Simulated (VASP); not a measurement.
These are PBE GGA, VASP's PBE PAW potentials (set 64) (plane waves; VASP) values and carry that method's errors.

A VASP calculation is set up with these files.

**INCAR**
```
ALGO=Normal
EDIFF=1E-6
ENCUT=520
GGA=PE
ISIF=2
ISMEAR=0
LASPH=.TRUE.
LCHARG=.FALSE.
LREAL=.FALSE.
LWAVE=.FALSE.
NELM=100
PREC=Accurate
SIGMA=0.05
SYSTEM=Be2C
```

File KPOINTS:
```
Automatic
0
Gamma
  8 8 8
```

**POSCAR**
```
Be2C
3.130220
  0.0000000000   0.7071068487   0.7071068487
  0.7071068487   0.0000000000   0.7071068487
  0.7071068487   0.7071068487   0.0000000000
Be C
2 1
Cart
  0.3535534244   0.3535534244   0.3535534244
  1.0606602731   1.0606602731   1.0606602731
  0.0000000000   0.0000000000   0.0000000000
```

POTCAR, in this order: Be C_s (PBE.64 set). Program: vasp_std.

Q: What will the output report for the number of irreducible k-points (NKPTS), number of bands (NBANDS), largest plane-wave count, number of space-group operations, FFT grid (NGX, NGY, NGZ)?

A: 
The number of irreducible k-points (NKPTS) is 29 and the number of bands (NBANDS) is 8. The largest plane-wave count comes out as 604 and the number of space-group operations comes out as 48. The FFT grid (NGX, NGY, NGZ) is 24 × 24 × 24.

The compound is Be2C in the antifluorite structure. The cell was not relaxed at this level. The run is one of a series of settings (POTCAR Be C_s (PBE.64 set) against the base run), some of them coarse on purpose.
